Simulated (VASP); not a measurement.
# Which face does Re expose?, part 5 of 5

How do surface energy, work function and relaxation of Re depend on the face?

VASP 6.6.1; PBE; plane waves and PAW (Re).

So far. Step 5 (Vacuum level and density of states, 8 atoms, face …): The vacuum level lies 4.90 eV above the Fermi level at the upper face; both faces agree, as the slab has next to no dipole. Step 6 (Surface relaxation, 12 atoms, face Re(10-10)): The run ended after 15 ionic steps, 0.182 eV below its first step, once the forces on the free atoms met EDIFFG = -0.03.

## Step 7: Vacuum level and density of states, 12 atoms, face Re(10-10)

Input file INCAR:

```
SYSTEM = Re
PREC = Normal
ENCUT = 320
EDIFF = 1E-06
NELM = 120
ISMEAR = 1
SIGMA = 0.15
LREAL = .FALSE.
ALGO = Fast
GGA = PE
NBANDS = 54
LASPH = .TRUE.
LORBIT = 11
LWAVE = .FALSE.
LCHARG = .TRUE.
KPAR = 4
IDIPOL = 3
LDIPOL = .TRUE.
DIPOL = 0.5 0.5 0.5
LVHAR = .TRUE.
LVACPOTAV = .TRUE.
NEDOS = 1500
```

Input file POSCAR:

```
Re
1.0
    2.7739590733      0.0000000000      0.0000000000
    0.0000000000      4.4809472221      0.0000000000
    0.0000000000      0.0000000000     27.8123681415
Re
12
Direct
    0.0000000000      0.0000000000      0.2739517678
    0.5000000000      0.0000000000      0.3556768837
    0.5000000000      0.5000000000      0.2978115544
    0.0000000000      0.0000000000      0.4424253056
    0.0000000000      0.5000000000      0.3838658115
    0.5000000000      0.0000000000      0.5292089912
    0.5000000000      0.5000000000      0.4707910088
    0.0000000000      0.0000000000      0.6161341885
    0.0000000000      0.5000000000      0.5575746944
    0.5000000000      0.0000000000      0.7021884456
    0.5000000000      0.5000000000      0.6443231163
    0.0000000000      0.5000000000      0.7260482322
```

Input file KPOINTS:

```
Automatic mesh
0
Gamma
11 7 1
0 0 0
```

The projector-augmented-wave data sets are Re (PBE family, release 64).

The run is started by

```bash
$ mpirun -np 4 vasp_std
```

What it wrote:

```text
[... set-up lines as in an earlier step ...]
 entering main loop
       N       E                     dE             d eps       ncg     rms          rms(c)
DAV:   1     0.909456237009E+03    0.90946E+03   -0.22716E+04  4104   0.135E+03
DAV:   2     0.456246138045E+02   -0.86383E+03   -0.78316E+03  4368   0.154E+03
DAV:   3    -0.121831159875E+03   -0.16746E+03   -0.15726E+03  5016   0.554E+02
DAV:   4    -0.146283536187E+03   -0.24452E+02   -0.22104E+02  4472   0.224E+02
DAV:   5    -0.152732763932E+03   -0.64492E+01   -0.60449E+01  5046   0.616E+01    0.983E+01
RMM:   6    -0.154117035307E+03   -0.13843E+01   -0.14506E+01  3242   0.580E+01    0.406E+01
RMM:   7    -0.320636303284E+03   -0.16652E+03   -0.37854E+02  5177   0.238E+02    0.117E+02
RMM:   8    -0.291956359571E+03    0.28680E+02   -0.22363E+02  5176   0.893E+01    0.509E+01
RMM:   9    -0.146192302576E+03    0.14576E+03   -0.55686E+01  4270   0.103E+02    0.137E+01
RMM:  10    -0.142329274837E+03    0.38630E+01   -0.34884E+01  3896   0.350E+01    0.115E+01
RMM:  11    -0.143684632225E+03   -0.13554E+01   -0.10058E+01  4329   0.206E+01    0.529E+00
RMM:  12    -0.144020364636E+03   -0.33573E+00   -0.65538E+00  5036   0.837E+00    0.501E+00
RMM:  13    -0.144347468918E+03   -0.32710E+00   -0.18526E+00  5023   0.492E+00    0.498E+00
RMM:  14    -0.144389487296E+03   -0.42018E-01   -0.13971E+00  5150   0.323E+00    0.460E+00
RMM:  15    -0.144307561284E+03    0.81926E-01   -0.10107E+00  4869   0.337E+00    0.340E+00
RMM:  16    -0.144309846498E+03   -0.22852E-02   -0.94863E-01  4829   0.310E+00    0.216E+00
RMM:  17    -0.144364046034E+03   -0.54200E-01   -0.50485E-01  5162   0.170E+00    0.204E+00
RMM:  18    -0.144394447724E+03   -0.30402E-01   -0.43584E-01  5066   0.171E+00    0.126E+00
RMM:  19    -0.144416419462E+03   -0.21972E-01   -0.22202E-01  5140   0.106E+00    0.107E+00
RMM:  20    -0.144426526177E+03   -0.10107E-01   -0.15273E-01  4619   0.110E+00    0.867E-01
RMM:  21    -0.144432912253E+03   -0.63861E-02   -0.87195E-02  4766   0.742E-01    0.725E-01
RMM:  22    -0.144438900096E+03   -0.59878E-02   -0.69209E-02  4638   0.683E-01    0.428E-01
RMM:  23    -0.144443611488E+03   -0.47114E-02   -0.47353E-02  5015   0.382E-01    0.352E-01
RMM:  24    -0.144447232987E+03   -0.36215E-02   -0.35993E-02  5112   0.291E-01    0.259E-01
RMM:  25    -0.144449655670E+03   -0.24227E-02   -0.23664E-02  4995   0.243E-01    0.111E-01
RMM:  26    -0.144451740853E+03   -0.20852E-02   -0.20255E-02  5131   0.181E-01    0.522E-02
RMM:  27    -0.144453063019E+03   -0.13222E-02   -0.12715E-02  4945   0.155E-01    0.377E-02
RMM:  28    -0.144454260686E+03   -0.11977E-02   -0.11579E-02  4345   0.126E-01    0.388E-02
RMM:  29    -0.144455016901E+03   -0.75621E-03   -0.73089E-03  4338   0.103E-01    0.293E-02
RMM:  30    -0.144455702821E+03   -0.68592E-03   -0.66555E-03  3711   0.929E-02    0.279E-02
[...]
RMM:  50    -0.144457899137E+03   -0.55995E-05   -0.64152E-05  2496   0.494E-02    0.265E-02
RMM:  51    -0.144457903952E+03   -0.48142E-05   -0.48044E-05  2438   0.515E-02    0.541E-02
RMM:  52    -0.144457905904E+03   -0.19523E-05   -0.41715E-05  2482   0.505E-02    0.374E-02
RMM:  53    -0.144457906034E+03   -0.12988E-06   -0.32495E-05  2469   0.523E-02    0.549E-02
RMM:  54    -0.144457907252E+03   -0.12178E-05   -0.28362E-05  2457   0.513E-02    0.343E-02
RMM:  55    -0.144457908513E+03   -0.12611E-05   -0.22619E-05  2490   0.540E-02    0.439E-02
RMM:  56    -0.144457910167E+03   -0.16540E-05   -0.20182E-05  2535   0.556E-02    0.266E-02
RMM:  57    -0.144457911707E+03   -0.15402E-05   -0.15482E-05  2432   0.555E-02    0.295E-02
RMM:  58    -0.144457913281E+03   -0.15741E-05   -0.13019E-05  2406   0.611E-02    0.258E-02
RMM:  59    -0.144457914500E+03   -0.12190E-05   -0.11454E-05  2552   0.650E-02    0.234E-02
RMM:  60    -0.144457915571E+03   -0.10708E-05   -0.10358E-05  2529   0.583E-02    0.247E-02
RMM:  61    -0.144457916558E+03   -0.98745E-06   -0.79286E-06  2419   0.511E-02
 [... a notice as in an earlier step ...]

   1 F= -.14445792E+03 E0= -.14445658E+03  d E =-.399723E-02
```

The job ended after 3.4 min (4 MPI ranks of AMD EPYC 7R43, shared host; peak memory 0.94 GiB; 13 min of CPU time).

From OUTCAR (step 7):

```text
   NELECT =      84.0000    total number of electrons

 dipolmoment           0.000000      0.000000     -0.000000 electrons x Angstroem

 E-fermi :   1.8419

 k-point     1 :       0.0000    0.0000    0.0000
  band No.  band energies     occupation
    ...
     42       1.4102      2.00036
     43       1.4541      2.00157
     44       1.5122      2.00801
     45       1.7592      1.79434
     46       1.8054      1.39877
     47       2.0428     -0.06750
     48       2.0513     -0.06383
     49       2.1195     -0.02513
     50       2.2004     -0.00374
     51       2.5626     -0.00000
    ...

  Total       -6.9365496    -11.3599250     -2.5596605      0.0000000      0.0000000      0.0000000
  in kB      -32.1474279    -52.6475541    -11.8627424      0.0000000      0.0000000      0.0000000
  external PRESSURE =     -32.2192414 kB  Pullay stress =       0.0000000 kB

 POSITION                                       TOTAL-FORCE (eV/Angst)
 -----------------------------------------------------------------------------------
      0.00000      0.00000      7.61925         0.000000      0.000000      0.017417
      1.38698      0.00000      9.89222         0.000000      0.000000      0.046723
      1.38698      2.24047      8.28284         0.000000      0.000000      0.027006
      0.00000      0.00000     12.30490         0.000000      0.000000      0.017781
      0.00000      2.24047     10.67622         0.000000      0.000000     -0.001867
      1.38698      0.00000     14.71856         0.000000      0.000000     -0.018540
      1.38698      2.24047     13.09381         0.000000      0.000000      0.018540
      0.00000      0.00000     17.13615         0.000000      0.000000      0.001867
      0.00000      2.24047     15.50747         0.000000      0.000000     -0.017781
      1.38698      0.00000     19.52952         0.000000      0.000000     -0.027006
      1.38698      2.24047     17.92015         0.000000      0.000000     -0.046723
      0.00000      2.24047     20.19312         0.000000      0.000000     -0.017417
 -----------------------------------------------------------------------------------
    total drift:                                0.000000     -0.000000      0.000000

  FREE ENERGIE OF THE ION-ELECTRON SYSTEM (eV)
  ---------------------------------------------------
  free  energy   TOTEN  =      -144.4579165584 eV

  energy  without entropy=     -144.4539193310  energy(sigma->0) =     -144.45658415

 vacuum level on the upper side and lower side of the slab         6.474         6.474

[... 8 parts as in an earlier step ...]

[... 9 further parts left out ...]
```

This step gave:

| Property | Result |
| --- | --- |
| electronic cycles | 61 |
| vacuum levels | 6.474, 6.474 eV |
| work functions of the upper and lower face | 4.632, 4.632 eV |

The planar average of the electrostatic potential oscillates, so the rows of the table below give means over windows of 2.43 Å about each position, cut where the curve ends. Its maxima inside the range that stand out by 2 % of the span (Å: eV): 9.1: -4.79, 11.5: -4.27, 13.9: -4.26, 16.3: -4.27, 18.8: -4.79. Its minima: 7.9: -11.8, 10.3: -11.4, 12.7: -11.1, 15.1: -11.1, 17.5: -11.4, 19.9: -11.8.

Zero at the Fermi level. Planar average of the electrostatic potential against height; means over each step:

height (Å), planar average of the electrostatic potential (eV) and a bar from the least value:
```
     1.22        4.6 ##############################
     3.65        4.6 ##############################
     6.08        2.1 ########################
     8.51       -8.1 
    10.94       -7.7 #
    13.37       -7.6 #
    15.80       -7.6 #
    18.23       -8.1 
    20.66       -4.5 ########
    23.09        4.5 ##############################
    25.52        4.6 ##############################
```

Density of states in the PAW spheres, an atom over height of the layer and energy from the Fermi level.

Ten even steps from '0' (0.05 states/eV) to '9' (1.47 states/eV), each cell a mean:
```
544444444445
755444444557
755567765557
875798897578
986898898689
987878878789
887878878788
667555555766
543343343345
885677776588
666656656666
346555555643
345555555543
345443344543
557555555755
346655556643
235433334532
224443344422
000000000000
000000000000
000000000000
000000000000
```
Columns: height of the layer (Å) from 7.6 to 20.2 (not evenly spaced); rows upwards: energy from the Fermi level (eV) from -7.9 to 0.5.

Valence density in the ca plane at fractional y = 0.000, with atoms of Re within 0.2 Å of it. It is the smooth field of the valence electrons, not physical close to the nuclei.

Ten even steps from '0' (0.0 e/Å³) to '9' (1.3 e/Å³), each cell a mean:
```
33332246886432333223578753233321000000000000
45543335665333455433466543345542100000000000
57764323443234677532344333467763100000000000
68975322332235798642223223468974100000000000
67875323333235787632233323468863100000000000
46654334554334566433355433356652100000000000
34433246776433344323577653334431100000000000
22322246997432232223689853223321000000000000
```
Columns run along c (16.0 Å, from fractional 0.33 to 0.91 of the cell), rows up along a (2.8 Å). Atoms in or near the plane, at fractional coordinates: Re at (0.36, 0.50), Re at (0.44, 0.00), Re at (0.53, 0.50), Re at (0.62, 0.00), Re at (0.70, 0.50).

The map of layer states is cut here 0.5 eV above the Fermi level, so it leaves out the states above that.

The vacuum level lies 4.63 eV above the Fermi level at the upper face; both faces agree, as the slab has next to no dipole.

The program found no field-free point at its default tolerance, but its printed level agrees with the flat part of the planar average.

On this mesh the fine structure of the density of states is sampling noise, and high empty states may be cut by the number of bands.

## Step 8: The faces side by side

This step: surfaces of a metal, PBE; plane waves and PAW (VASP 6.6.1).

No new run; the numbers come from the runs before.

Symmetric slabs, all atoms free. All faces:

```csv
face,layers,area a surface atom (Å²),work function (eV),surface energy as cut (J/m²),surface energy relaxed (J/m²),change of the top spacing (%)
Re(0001),8,6.664,4.898,2.865,2.606,-6.51
Re(10-10),12,12.43,4.632,3.025,2.907,-17.13
```

Each surface energy is the slab's energy less its number of atoms times the bulk energy of -12.4140 eV, over twice the cell's area.

## Step 9: Results

- Re(0001): 2.61 J/m², 4.90 eV
- Re(10-10): 2.91 J/m², 4.63 eV

**Reading.** The cheapest face is Re(0001) at 2.61 J/m², against 2.91 for Re(10-10). The work functions are 4.90 eV for Re(0001) and 4.63 eV for Re(10-10). The densest face has the highest work function, as the smoothing of the electron density over an open face lowers the surface dipole. The densest face is also the cheapest, since it cuts the fewest bonds an area. The top spacing changes by -6.5 % on Re(0001) and -17.1 % on Re(10-10). Of the two ends of the prism face, the one with the short outer spacing was run. One thickness was run for each face, and bulk and slab meshes don't match, which leaves some hundredths of a J/m². The cells are 1 × 1 and can't reconstruct. Spin-orbit coupling is left out, which matters for a heavy metal.

[Lines on the potential files, build, host, timing and source positions are cut from VASP's logs without a mark.]

[Logs are printed without paths, hosts, clocks, repeated set-up lines and the standing remarks that a program may print on its own settings, such as how far it seeks lower states.]

[Hosts, paths, dates, database ids (printed as entryN), source tags and the programs' standing remarks are cut or masked in the printed files.]

[Runs that stopped without an error message from VASP are left out.]

[In band tables of VASP the shares of atoms and orbitals are scaled to a sum of 1 inside the atoms' spheres.]
